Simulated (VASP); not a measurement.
Method: PBE0 hybrid, VASP's PBE PAW potentials (set 64) (plane waves; VASP 6.6.1).

A VASP calculation is set up with these files.

**INCAR**
```
EDIFF=1E-6   # SCF stop (eV)
SYSTEM=SrO
ENCUT=520   # plane-wave cut-off (eV)
GGA=PE
ISIF=2   # forces and stress, cell fixed
LASPH=.True.   # aspherical one-centre terms
PRECFOCK=Fast
ISYM=3
PREC=Accurate
HFRCUT=-1
ISMEAR=0   # Gaussian
SIGMA=0.05
AEXX=0.25
ALGO=Normal
LMAXMIX=4   # l cut-off of mixed one-centre charges
NELM=60   # most electronic steps
LCHARG=.False.
LREAL=.False.
LWAVE=.False.
LHFCALC=.True.
```

KPOINTS:
```
Automatic mesh
0
Gamma
6 6 6
0 0 0
```

**POSCAR**
```
SrO
1
    0.0000000000     2.5218566518     2.5218566518
    2.5218566518     0.0000000000     2.5218566518
    2.5218566518     2.5218566518     0.0000000000
Sr O
1 1
Direct
  0.0000000000   0.0000000000   0.0000000000
  0.5000000000   0.5000000000   0.5000000000
```

POTCAR, in this order: Sr_sv O (PBE.64 set). Program: vasp_std. Read from the step before: WAVECAR.

Predict the energy per atom (σ→0), pressure, band gap (on the k-mesh).

```json
{
 "energy per atom (σ→0)": "-7.352 eV/atom",
 "band gap (on the k-mesh)": "5.45 eV",
 "pressure": "7.60 GPa"
}
```

**OSZICAR**
```
...
DAV:   3    -0.147054040473E+02    0.14327E-02   -0.58763E-03   424   0.739E-01    0.701E-01
DAV:   4    -0.147051551930E+02    0.24885E-03   -0.63095E-04   480   0.268E-01    0.370E-01
DAV:   5    -0.147049871689E+02    0.16802E-03   -0.33314E-04   436   0.173E-01    0.212E-01
DAV:   6    -0.147049620969E+02    0.25072E-04   -0.51836E-05   548   0.770E-02    0.126E-01
DAV:   7    -0.147049501230E+02    0.11974E-04   -0.96751E-06   484   0.370E-02    0.696E-02
DAV:   8    -0.147049481340E+02    0.19890E-05   -0.48750E-06   504   0.221E-02    0.388E-02
DAV:   9    -0.147049477292E+02    0.40477E-06   -0.93334E-07   232   0.119E-02
   1 F= -.14704948E+02 E0= -.14704948E+02  d E =-.482566E-12
```

The compound is SrO in the rock salt structure. This cell is one point of a volume scan, at 0.91 of the reference volume. The cell's shape comes from a PBE relaxation.
